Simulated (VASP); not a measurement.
VASP runs on RbBr (space group Fm-3m) share one base input (PBE GGA, plane waves, VASP's PBE PAW potentials (set 64)) and change the settings named in each case.

### INCAR
```
ALGO = Normal
EDIFF = 1E-6
ENCUT = 300
GGA = PE
ISIF = 2
ISMEAR = -1
LASPH = .TRUE.
LCHARG = .FALSE.
LMAXMIX = 4
LREAL = .FALSE.
LWAVE = .FALSE.
NELM = 100
PREC = Accurate
SIGMA = 0.05
SYSTEM = RbBr
```

### POSCAR
```
RbBr
1
    0.0000000000     3.4231180000     3.4231180000
    3.4231180000     0.0000000000     3.4231180000
    3.4231180000     3.4231180000     0.0000000000
Rb Br
1 1
Direct
  0.0000000000   0.0000000000   0.0000000000
  0.5000000000   0.5000000000   0.5000000000
```

### KPOINTS
```
K-points
0
gamma
 7 7 7
```

POTCAR, in this order: Rb_sv Br (PBE.64 set). Program: vasp_std.

| change | E(σ→0) (eV/atom) | pressure (GPa) |
|---|---|---|
| base run | -3.0478 | 1.04 |
| GGA = PS | ___ | ___ |
| GGA_COMPAT = .FALSE., LNONCOLLINEAR = .TRUE., LSORBIT = .TRUE., MAGMOM = 0.0 0.0 0.0 0.0 0.0 0.0, program vasp_ncl | -3.0734 | 1.04 |
| KPOINTS 1×1×1 Γ-centred mesh | ___ | ___ |

Problem. Some entries are withheld; supply them.

Solution. 
- GGA = PS, E(σ→0) (eV/atom): -3.1779
- GGA = PS, pressure (GPa): -0.01
- KPOINTS 1×1×1 Γ-centred mesh, E(σ→0) (eV/atom): -1.6612
- KPOINTS 1×1×1 Γ-centred mesh, pressure (GPa): 10.87

Energies of different potentials or functionals have different zeros. At this cut-off the stress carries a Pulay error, which pulls relaxed volumes low.

The structure comes from a computed database's RbBr entry; how it stands against other phases isn't given here. The cell was not relaxed at this level, and it may have been scaled.
